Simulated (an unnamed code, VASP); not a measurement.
# WSeS in two plane-wave programs, part 2 of 2

One calculation is typed for both programs; each brings its own data sets. How far apart do they land? The cell is taken from a series of runs on this material, whose earlier steps may have relaxed, scaled, displaced or heated it; both programs get it as it stands.

VASP 6.6.1 and the unnamed code.

So far: Starting point; VASP: single point, LDA, pair 1; the unnamed code: single point, LDA, pair 1; Differences; Further runs.

### Step 6. The unnamed code: single point, LDA, pair 2

Level of this step: the unnamed code beside VASP: Kohn-Sham DFT, plane waves, LDA (unnamed code).

With cell and atoms fixed, the geometry can't cause a difference; cores, projectors, grids and the points listed under the comparison can. This pair takes another cell of the material, with 6 atoms against 3 for the pair before.

The cell is taken from a series of runs on this material, whose earlier steps may have relaxed, scaled, displaced or heated it; both programs get it as it stands.

Input file input.yaml:

```yaml
crystal:
  lattice:
    - [3.1864579694, 0.0, 0.0]
    - [-1.5932289847, 2.7595535496, 0.0]
    - [0.0, 0.0, 42.1]
  atoms:
    - { symbol: W, position: [0.3333333333, 0.6666666667, 0.4279792488] }
    - { symbol: S, position: [0.6666666667, 0.3333333333, 0.4643097238] }
    - { symbol: Se, position: [0.6666666667, 0.3333333333, 0.3876517876] }
    - { symbol: W, position: [0.6666666667, 0.3333333333, 0.576093483] }
    - { symbol: S, position: [0.3333333333, 0.6666666667, 0.6123482124] }
    - { symbol: Se, position: [0.3333333333, 0.6666666667, 0.535689296] }
  periodic: [true, true, false]
kpoints:
  mp_grid: { grid: [12, 12, 1] }
hamiltonian:
  xc: lda
  pseudopotentials: { kind: paw, paw: { folder: soft_1 }, xc_functional: pbe }
scf:
  occupations: { method: fixed }
  n_extra_bands: 6
output:
  eigenvalues: true
  forces: true
  stress: true
  band_densities: [{ e_range: [-0.08, 0] }, { e_range: [0.99, 1.12] }]
  volumetric_format: npy
```

On the command line:

```bash
$ dft run input.yaml --threads 3 --pin off --max-ram 92160MiB --backend cuda --events-out ev --progress --plain --runs-dir out --devices 1 --max-vram 13GiB
```

Numbers of over 12 decimals in the logs are rounded to 6 here.

Output:

```text
[...]
GPUs: using 1 of 1 available (devices: 1).
[...]
GPU FFT provider: cuFFT
GPU libraries: cuBLAS 13.8.2, cuFFT 12.4.0, cuSOLVER 12.3.4
Crystal: 6 atoms, lattice volume = 370.194 Å³
Basis set: ecut = 420 eV, 7281 PW (Γ)
Bands: 42, of which v1, the nominal top of the filled ones, is band 36 counted from 1 (35 counted from 0)
Symmetry: 6 space group operations
[...]
k-point 18: bands = [... 32 lower, -8.2185, -7.7003, -5.9971, -5.3878, -4.1003, -3.4913, -3.0777, -2.1640, ... 2 higher]
--- Band densities, each state counted as filled ---
  window                                       electrons  max residual (eV)  cut levels
  e_range: [-0.08, 0]                           0.013889             2.1e-6           0
  e_range: [0.99, 1.12]                         0.083333             2.2e-4           0
[key lines of the parts left out:]
SCF converged after 13 iterations
Free energy (F): -32771.400533 eV
Fermi energy:    -5.250802 eV
P = ½ c Tr σ = -0.0056 N/m
```

The job ended after 8.7 s (1 × NVIDIA H100 80GB HBM3 (shared by up to 6 runs) with 3 threads of AMD EPYC 7R13 (Zen 3), shared host; peak memory 0.98 GiB).

### Step 7. VASP: single point, LDA, pair 2

The same cell, functional (in two slightly different forms) and mesh now go to VASP, with its own data sets.

Input file INCAR:

```
SYSTEM = WSeS
PREC = Accurate
ENCUT = 520
EDIFF = 1E-06
NELM = 120
ISMEAR = 0
SIGMA = 0.01
LREAL = .FALSE.
ALGO = Normal
GGA = PW92
NBANDS = 24
LASPH = .TRUE.
LORBIT = 11
LWAVE = .FALSE.
LCHARG = .FALSE.
ISIF = 2
LDIPOL = .TRUE.
IDIPOL = 3
DIPOL = 0.5 0.5 0.501
LVHAR = .TRUE.
GGA_COMPAT = .FALSE.
EFERMI = MIDGAP
NELMDL = -8
KPAR = 2
```

Input file POSCAR:

```
WSeS
1.0
    3.1864579694      0.0000000000      0.0000000000
   -1.5932289847      2.7595535496      0.0000000000
    0.0000000000      0.0000000000     42.1000000000
W S Se
2 2 2
Direct
    0.3333333333      0.6666666667      0.4279792488
    0.6666666666      0.3333333334      0.5760934830
    0.6666666666      0.3333333334      0.4643097238
    0.3333333333      0.6666666667      0.6123482124
    0.6666666666      0.3333333334      0.3876517876
    0.3333333333      0.6666666667      0.5356892960
```

Input file KPOINTS:

```
Automatic mesh
0
Gamma
12 12 1
0 0 0
```

The projector-augmented-wave data sets are W, S and Se (LDA family, release 64).

On the command line:

```bash
$ mpirun -np 2 vasp_std
```

Output:

```text
[banner, memory and clock lines left out]
running    2 mpi-ranks, on    1 nodes
[...]
[... a notice as in an earlier step ...]

 LDA part: xc-table for (Slater(with rela. corr.)+PW92), standard interpolation
 POSCAR, INCAR and KPOINTS ok, starting setup
[...]
entering main loop
       N       E                     dE             d eps       ncg     rms          rms(c)
DAV:   1     0.284958738895E+03    0.28496E+03   -0.12475E+04   912   0.112E+03
DAV:   2    -0.130819899264E+02   -0.29804E+03   -0.28772E+03  1448   0.212E+02
DAV:   3    -0.518450211706E+02   -0.38763E+02   -0.38337E+02  1192   0.900E+01
DAV:   4    -0.528607551097E+02   -0.10157E+01   -0.10104E+01  1272   0.175E+01
[...]
DAV:  27    -0.504976307160E+02   -0.14890E-05   -0.30867E-08   608   0.691E-04    0.314E-04
DAV:  28    -0.504976321652E+02   -0.14491E-05   -0.34735E-08   640   0.611E-04    0.124E-04
DAV:  29    -0.504976327581E+02   -0.59299E-06   -0.14777E-08   584   0.419E-04
   1 F= -.50497633E+02 E0= -.50497633E+02  d E =0.000000E+00
```

From OUTCAR (step 7):

```text
  Total       -0.1553260     -0.1553260     -0.0690295     -0.0000000      0.0000000     -0.0000000
  in kB       -0.6722419     -0.6722419     -0.2987557     -0.0000000      0.0000000     -0.0000000
  external PRESSURE =      -0.5477465 kB  Pullay stress =       0.0000000 kB

 POSITION                                       TOTAL-FORCE (eV/Angst)
 -----------------------------------------------------------------------------------
     -0.00000      1.83970     18.01793         0.000000      0.000000      0.030742
      1.59323      0.91985     24.25354         0.000000      0.000000      0.033834
      1.59323      0.91985     19.54744        -0.000000     -0.000000     -0.023960
     -0.00000      1.83970     25.77986        -0.000000      0.000000     -0.023801
      1.59323      0.91985     16.32014         0.000000      0.000000     -0.008565
     -0.00000      1.83970     22.55252         0.000000      0.000000     -0.008248
 -----------------------------------------------------------------------------------
    total drift:                                0.000000     -0.000001     -0.000229

  FREE ENERGIE OF THE ION-ELECTRON SYSTEM (eV)
  ---------------------------------------------------
  free  energy   TOTEN  =       -50.4976327581 eV

  energy  without entropy=      -50.4976327581  energy(sigma->0) =      -50.49763276

[... 3 further parts left out ...]
[key lines of the parts left out:]
E-fermi :  -1.3759
```

### Step 8. Side by side

What differs besides the data sets and the points named for the pairs above, as far as they apply: fixed occupations in the unnamed code, narrow Gaussian smearing in VASP; the data sets hold 72 valence electrons in the unnamed code (on its PAW soft_1 files) and 36 in VASP. Total energies have different zeros and are not compared.

Both answers:

```csv
quantity,unnamed code,VASP,difference
gap on the k mesh (eV),1.039,1.057,-0.018
```

The largest component of a force difference here is 35 meV/Å. A gap on the mesh is an upper bound, since the band edges may lie between its points; neither run holds spin-orbit coupling, which can move the band edges of a compound of W. Where the cell holds vacuum, a pressure given here is an average over it and none of the material.

### Step 9. The unnamed code: single point, LDA, pair 3

A single point takes one fixed geometry, so differences don't come from the geometry; what else differs is listed under the comparison.

The cell is taken from a series of runs on this material, whose earlier steps may have relaxed, scaled, displaced or heated it; both programs get it as it stands.

input.yaml, the sections that differ from step 6:

```yaml
kpoints:
  mp_grid: { grid: [9, 9, 1] }
  band_path:
    path:
      - [0, 0, 0]
      - [0.5, 0, 0]
      - [0.3333333333333, 0.3333333333333, 0]
      - [0, 0, 0]
    npoints: 10
scf:
  occupations: { method: fermi_dirac, width: 0.02 }
  n_extra_bands: 6
output:
  eigenvalues: true
  forces: true
  stress: true
  write_density: true
  write_potential: true
  elf: true
  volumetric_format: npy
# crystal, hamiltonian: as in step 6
```

On the command line:

```bash
$ dft run input.yaml --threads 3 --pin off --max-ram 92160MiB --backend cuda --events-out ev --progress --plain --runs-dir out --devices 1 --max-vram 13GiB
```

Output:

```text
[...]
GPUs: using 1 of 1 available (devices: 1).
[...]
GPU FFT provider: cuFFT
GPU libraries: cuBLAS 13.8.2, cuFFT 12.4.0, cuSOLVER 12.3.4
Crystal: 6 atoms, lattice volume = 370.194 Å³
Basis set: ecut = 420 eV, 7281 PW (Γ)
Bands: 42, of which v1, the nominal top of the filled ones, is band 36 counted from 1 (35 counted from 0)
Symmetry: 6 space group operations
[...]
k-point 0: bands = [... 32 lower, -6.5852, -6.5852, -5.9527, -5.2509, -2.9028, -2.9028, -2.5997, -2.5997, ... 2 higher]
  k-point 1: bands = [... 32 lower, -6.8500, -6.6955, -5.9605, -5.4788, -3.2869, -3.0351, -2.8986, -2.5864, ... 2 higher]
  k-point 2: bands = [... 32 lower, -7.0094, -6.9799, -6.5744, -6.0574, -3.8940, -3.2732, -3.2398, -2.6699, ... 2 higher]
  k-point 11: bands = [... 32 lower, -8.2185, -7.7004, -5.9971, -5.3879, -4.1004, -3.4914, -3.0777, -2.1641, ... 2 higher]
[key lines of the parts left out:]
SCF converged after 12 iterations
Free energy (F): -32771.400274 eV
Fermi energy:    -4.712074 eV
P = ½ c Tr σ = -0.0058 N/m
```

Wall time 7.5 s (1 × NVIDIA H100 80GB HBM3 (shared by up to 6 runs) with 3 threads of AMD EPYC 7R13 (Zen 3), shared host); peak memory 1.1 GiB.

### Step 10. VASP: single point, LDA, pair 3

The same cell, functional (in two slightly different forms), mesh and smearing now go to VASP, with its own data sets.

INCAR: that of step 7 with these lines changed.

```diff
@@ -5,4 +5,4 @@
 NELM = 120
-ISMEAR = 0
-SIGMA = 0.01
+ISMEAR = -1
+SIGMA = 0.02
 LREAL = .FALSE.
```

POSCAR is that of step 7.

Input file KPOINTS:

```
Automatic mesh
0
Gamma
9 9 1
0 0 0
```

On the command line:

```bash
$ mpirun -np 2 vasp_std
```

Output:

```text
[... set-up lines as in an earlier step ...]
 entering main loop
       N       E                     dE             d eps       ncg     rms          rms(c)
DAV:   1     0.289730561274E+03    0.28973E+03   -0.12655E+04   576   0.112E+03
DAV:   2    -0.134941504524E+02   -0.30322E+03   -0.29164E+03   912   0.214E+02
DAV:   3    -0.518551946893E+02   -0.38361E+02   -0.38136E+02   760   0.906E+01
DAV:   4    -0.528592006630E+02   -0.10040E+01   -0.99957E+00   808   0.180E+01
[...]
DAV:  26    -0.504973970863E+02   -0.37511E-05   -0.10402E-07   464   0.979E-04    0.573E-04
DAV:  27    -0.504973994909E+02   -0.24046E-05   -0.63546E-08   448   0.722E-04    0.330E-04
DAV:  28    -0.504973999641E+02   -0.47318E-06   -0.13549E-08   384   0.369E-04
   1 F= -.50497400E+02 E0= -.50497400E+02  d E =-.723873E-13
```

OUTCAR, selected parts (step 10):

```text
  Total       -0.1554540     -0.1554540     -0.0671973      0.0000000      0.0000000     -0.0000000
  in kB       -0.6727957     -0.6727957     -0.2908262      0.0000000      0.0000000     -0.0000000
  external PRESSURE =      -0.5454725 kB  Pullay stress =       0.0000000 kB

 POSITION                                       TOTAL-FORCE (eV/Angst)
 -----------------------------------------------------------------------------------
     -0.00000      1.83970     18.01793        -0.000000     -0.000000      0.031055
      1.59323      0.91985     24.25354        -0.000000     -0.000000      0.033941
      1.59323      0.91985     19.54744         0.000000      0.000000     -0.023788
     -0.00000      1.83970     25.77986        -0.000000     -0.000000     -0.023543
      1.59323      0.91985     16.32014        -0.000000     -0.000000     -0.009018
     -0.00000      1.83970     22.55252        -0.000000     -0.000000     -0.008648
 -----------------------------------------------------------------------------------
    total drift:                                0.000000     -0.000001     -0.000224

  FREE ENERGIE OF THE ION-ELECTRON SYSTEM (eV)
  ---------------------------------------------------
  free  energy   TOTEN  =       -50.4973999641 eV

  energy  without entropy=      -50.4973999641  energy(sigma->0) =      -50.49739996

[... 1 part as in an earlier step ...]

[... 2 further parts left out ...]
[key lines of the parts left out:]
E-fermi :  -1.3317
```

### Step 11. Differences

What differs besides the data sets and the points named for the pairs above, as far as they apply: the data sets hold 72 valence electrons in the unnamed code (on its PAW soft_1 files) and 36 in VASP. Total energies have different zeros and are not compared.

Both answers:

```
              quantity  unnamed  VASP  difference
gap on the k mesh (eV)   1.128  1.146      -0.017
```

The largest component of a force difference here is 35 meV/Å. A gap on the mesh is an upper bound, since the band edges may lie between its points; neither run holds spin-orbit coupling, which can move the band edges of a compound of W. Where the cell holds vacuum, a pressure given here is an average over it and none of the material.

### Step 12. Outcome

```json
{"r.m.s. force difference (single point, LDA, pair 1)": "14 meV/Å", "r.m.s. force difference (single point, LDA, pair 2)": "14 meV/Å", "r.m.s. force difference (single point, LDA, pair 3)": "14 meV/Å"}
```

What this shows: The r.m.s. force difference is 14 meV/Å (single point, LDA, pair 1), beyond the 12 meV/Å picked in this series as the mark of a large difference. The data sets hold unlike numbers of valence electrons (36 in the unnamed code and 18 in VASP and 72 in the unnamed code and 36 in VASP), so part of the differences may come from the potentials. Single point, LDA, pair 1, VASP with the data sets W, S and Se_sv_GW and a cutoff of 620 eV: the difference in gap on the k mesh goes from -0.0014 to -0.0030 eV. What causes the difference of the single point, LDA, pair 2 pair stays open here. What causes the difference of the single point, LDA, pair 3 pair stays open here. Pairs 2 and 3 hold one cell, so they aren't independent. 3 further pairs of this series are not shown here. Such differences can come from data sets, numerical settings and the points named under the comparisons, not from the functional's error against experiment.

[Lines on the potential files, build, host, timing and source positions are cut from VASP's logs without a mark.]

[Logs are printed without paths, hosts, clocks, repeated set-up lines and the standing remarks that a program may print on its own settings, such as how far it seeks lower states.]

[Hosts, paths, dates, database ids (printed as entryN), source tags and the programs' standing remarks are cut or masked in the printed files.]

[VASP runs that did not converge can be left out without a line of their own.]
